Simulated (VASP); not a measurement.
Method: HSE06 screened hybrid, VASP's PBE PAW potentials (set 64) (plane waves; VASP).

VASP ran on this input.

File POSCAR:
```
Ga32P31
22.1342180
  0.5000000094   0.0000000000   0.0000000000
  0.0000000000   0.5000000094   0.0000000000
  0.0000000000   0.0000000000   0.5000000094
Ga P
32 31
direct
  0.4988655017   0.0005467248   0.0006255074
  0.7501046162   0.2498474340   0.9995511559
  0.7494097088   0.9992348043   0.2496864432
  0.0001882335   0.9997972917   0.9998716595
  0.2504698770   0.2490016591   0.0004518094
  0.4999678505   0.5001313298   0.9993174383
  0.7509901617   0.7494551640   0.0005303416
  0.2506798280   0.0005877913   0.2490999355
  0.5009159212   0.2520536105   0.2507946013
  0.7477344948   0.4984105306   0.2510287713
  0.4998328003   0.9993027888   0.4994413423
  0.7537600649   0.2464929032   0.5035551029
  0.7510295431   0.9999893632   0.7499810392
  0.9994636919   0.5011566959   0.0005981176
  0.2499170873   0.7501025175   0.9999167006
  0.0008525844   0.2504953614   0.2496838970
  0.2495078644   0.5002053022   0.2501391851
  0.4998164386   0.7504195774   0.2501068524
  0.0001370041   0.9998360097   0.5013775579
  0.2495824721   0.2498013382   0.5000475140
  0.5019126073   0.4978010579   0.4976587205
  0.7501372458   0.7501913389   0.5000238633
  0.2498938932   0.9998188637   0.7501548274
  0.4998840287   0.2504268682   0.7508002877
  0.7494298375   0.5002067287   0.7507852821
  0.9993349095   0.7492955204   0.2491186569
  0.0007228091   0.5003055651   0.4993781423
  0.2507343008   0.7492903521   0.5008518541
  0.0000092318   0.2489994239   0.7500094823
  0.2506289732   0.5009099421   0.7494089984
  0.4991625716   0.7493059059   0.7493059159
  0.0001714100   0.7501294824   0.7501452587
  0.6252674530   0.1268862543   0.1265417252
  0.8732086433   0.3745962012   0.1264656678
  0.8745814650   0.1254416172   0.3737485161
  0.1248967083   0.1250664439   0.1249463211
  0.3760892060   0.3758656710   0.1262014415
  0.6242475144   0.6237471440   0.1263321862
  0.8748844770   0.8751444187   0.1249603954
  0.3767052753   0.1270272861   0.3753189345
  0.8728514486   0.6231400652   0.3751979932
  0.6239381731   0.1257694834   0.6243063983
  0.8743734564   0.3762361786   0.6244297414
  0.8750124767   0.1249778645   0.8750417973
  0.1250146823   0.6250879912   0.1250445626
  0.3749444661   0.8749570281   0.1250557097
  0.1251291295   0.3750275064   0.3749487971
  0.3766417143   0.6233338987   0.3744447574
  0.6249834746   0.8748421693   0.3749545198
  0.1251350736   0.1250325355   0.6250189640
  0.3766475996   0.3743682516   0.6231894155
  0.6254740158   0.6231652344   0.6230097942
  0.8749040271   0.8747793892   0.6249692772
  0.3750160591   0.1250760158   0.8747924224
  0.6250180699   0.3749934820   0.8750498672
  0.8748909112   0.6250018233   0.8747834064
  0.1252208638   0.8747431555   0.3749666066
  0.1248537454   0.6250731180   0.6248370751
  0.3749949901   0.8751649043   0.6248439393
  0.1251327631   0.3750566777   0.8750786647
  0.3749500708   0.6250776848   0.8748983886
  0.6249515679   0.8748369282   0.8750724736
  0.1250219153   0.8749793311   0.8749689788
```

INCAR:
```
SYSTEM=Ga32P31
PREC=Normal; ENCUT=400; LREAL=Auto
LASPH=.TRUE.; ISYM=0; NELECT=249.0
EDIFF=1E-5; NELM=50; NELMIN=4
ALGO=Normal; LMAXMIX=4
ISMEAR=0; SIGMA=0.05
GGA=PE; LHFCALC=.TRUE.; AEXX=0.25
HFSCREEN=0.2; PRECFOCK=Fast
ISPIN=2; MAGMOM=63*0.0159; NUPDOWN=1
ISIF=0
LWAVE=.FALSE.; LCHARG=.FALSE.; LORBIT=10
```

**KPOINTS**
```
Automatic
0
gamma
  1 1 1
```

POTCAR, in this order: Ga P (PBE.64 set). Program: vasp_gam. Read from the step before: WAVECAR.

The run wrote:

File OSZICAR:
```
       N       E                     dE             d eps       ncg     rms          rms(c)
DAV:   1    -0.338836687224E+03   -0.33884E+03   -0.16729E+01   636   0.107E+01    0.105E+01
DAV:   2    -0.338961698615E+03   -0.12501E+00   -0.53197E-01   714   0.125E+00    0.702E+00
DAV:   3    -0.338952347509E+03    0.93511E-02   -0.38812E-02   732   0.366E-01    0.409E+00
DAV:   4    -0.338945110485E+03    0.72370E-02   -0.20165E-02   732   0.257E-01    0.229E+00
DAV:   5    -0.338939977609E+03    0.51329E-02   -0.58388E-03   720   0.140E-01    0.127E+00
DAV:   6    -0.338938121949E+03    0.18557E-02   -0.11992E-03   747   0.665E-02    0.700E-01
DAV:   7    -0.338937461891E+03    0.66006E-03   -0.31898E-04   711   0.356E-02    0.381E-01
DAV:   8    -0.338937243747E+03    0.21814E-03   -0.11130E-04   708   0.210E-02    0.204E-01
DAV:   9    -0.338937174647E+03    0.69100E-04   -0.30752E-05   519   0.117E-02    0.112E-01
DAV:  10    -0.338937153984E+03    0.20663E-04   -0.14383E-05   378   0.834E-03    0.577E-02
DAV:  11    -0.338937149053E+03    0.49316E-05   -0.56573E-06   378   0.499E-03
   1 F= -.33893715E+03 E0= -.33893705E+03  d E =-.202105E-03  mag=     1.0000
```

OUTCAR:
```
------------------------ aborting loop because EDIFF is reached ----------------------------------------
  volume of cell :     1355.51
      direct lattice vectors                 reciprocal lattice vectors
    11.067109209  0.000000000  0.000000000     0.090357832  0.000000000  0.000000000
     0.000000000 11.067109209  0.000000000     0.000000000  0.090357832  0.000000000
     0.000000000  0.000000000 11.067109209     0.000000000  0.000000000  0.090357832
  FREE ENERGIE OF THE ION-ELECTRON SYSTEM (eV)
  ---------------------------------------------------
  free  energy   TOTEN  =      -338.9371490526 eV

  energy  without entropy=     -338.9369469480  energy(sigma->0) =     -338.93704800

  exchange ACFDT corr.  =         0.00000000  see jH, gK, PRB 81, 115126

 total charge

# of ion       s       p       d       tot
------------------------------------------
    1        1.082   1.246   0.161   2.489
    2        1.075   1.270   0.166   2.510
    3        1.075   1.269   0.166   2.510
    4        1.075   1.267   0.166   2.507
    5        1.081   1.250   0.163   2.493
    6        1.074   1.271   0.166   2.511
    7        1.081   1.249   0.162   2.493
    8        1.082   1.245   0.161   2.488
    9        1.111   1.076   0.123   2.310
   10        1.111   1.074   0.123   2.307
   11        1.075   1.269   0.166   2.510
   12        1.115   1.087   0.128   2.329
   13        1.080   1.253   0.163   2.496
   14        1.082   1.246   0.161   2.489
   15        1.075   1.265   0.165   2.505
   16        1.075   1.270   0.166   2.510
   17        1.075   1.272   0.167   2.513
   18        1.075   1.271   0.167   2.512
   19        1.080   1.253   0.163   2.496
   20        1.075   1.270   0.166   2.511
   21        1.110   1.071   0.122   2.303
   22        1.075   1.270   0.166   2.511
   23        1.075   1.267   0.166   2.507
   24        1.075   1.271   0.166   2.513
   25        1.075   1.271   0.166   2.513
   26        1.082   1.245   0.161   2.487
   27        1.075   1.269   0.166   2.510
   28        1.081   1.249   0.162   2.493
   29        1.080   1.254   0.163   2.497
   30        1.081   1.245   0.161   2.488
   31        1.081   1.245   0.161   2.487
   32        1.075   1.267   0.166   2.507
   33        1.014   1.505   0.000   2.519
   34        1.014   1.504   0.000   2.518
   35        1.012   1.509   0.000   2.522
   36        1.009   1.522   0.000   2.530
   37        1.012   1.510   0.000   2.522
   38        1.012   1.509   0.000   2.521
   39        1.009   1.521   0.000   2.530
   40        1.014   1.505   0.000   2.519
   41        1.014   1.505   0.000   2.518
   42        1.012   1.510   0.000   2.522
   43        1.012   1.511   0.000   2.523
   44        1.008   1.522   0.000   2.530
   45        1.008   1.522   0.000   2.531
   46        1.008   1.522   0.000   2.531
   47        1.008   1.522   0.000   2.530
   48        1.012   1.509   0.000   2.522
   49        1.008   1.522   0.000   2.530
   50        1.008   1.522   0.000   2.531
   51        1.014   1.504   0.000   2.518
   52        1.014   1.504   0.000   2.518
   53        1.008   1.522   0.000   2.531
   54        1.009   1.522   0.000   2.530
   55        1.008   1.522   0.000   2.530
   56        1.009   1.522   0.000   2.530
   57        1.023   1.495   0.000   2.518
   58        1.009   1.521   0.000   2.530
   59        1.009   1.521   0.000   2.530
   60        1.023   1.495   0.000   2.518
   61        1.008   1.522   0.000   2.531
   62        1.023   1.495   0.000   2.518
   63        1.008   1.522   0.000   2.530
--------------------------------------------------
tot         65.977  86.516   5.095 157.589

 magnetization (x)

# of ion       s       p       d       tot
------------------------------------------
    1       -0.001   0.003   0.003   0.005
    2       -0.002   0.005   0.004   0.007
    3       -0.002   0.004   0.003   0.005
    4       -0.001   0.001   0.003   0.003
    5       -0.001   0.001   0.002   0.002
    6       -0.001   0.004   0.003   0.005
    7       -0.001   0.001   0.002   0.002
    8       -0.001   0.003   0.003   0.005
    9       -0.001   0.002   0.001   0.002
   10       -0.001   0.002   0.001   0.002
   11       -0.002   0.004   0.003   0.005
   12        0.005   0.015  -0.000   0.020
   13       -0.001  -0.002   0.002  -0.001
   14       -0.001   0.003   0.003   0.005
   15       -0.001   0.003   0.003   0.005
   16       -0.002   0.004   0.003   0.006
   17       -0.001   0.004   0.003   0.005
   18       -0.001   0.004   0.003   0.005
   19       -0.001  -0.002   0.002  -0.001
   20       -0.002   0.005   0.004   0.008
   21       -0.001   0.002   0.001   0.002
   22       -0.002   0.005   0.004   0.007
...
```
(Selected blocks of OUTCAR.)

The cell is charged, with a uniform compensating background. The supercell is sampled at Γ alone, which is coarse: total energies, pressure and levels can be off, energies of defects by several tenths of an eV.

The cell is a supercell with a defect, built from GaP (zinc blende): vac_P, charge +2. The unpaired spin is spread over P atoms throughout the cell and hardly sits on the Ga atoms around the vacancy. The last electron was thus taken from the valence band, not from a level bound to the vacancy, and the run describes a +1 vacancy with a delocalised hole rather than a true +2 state. The cell's shape comes from a PBE relaxation.
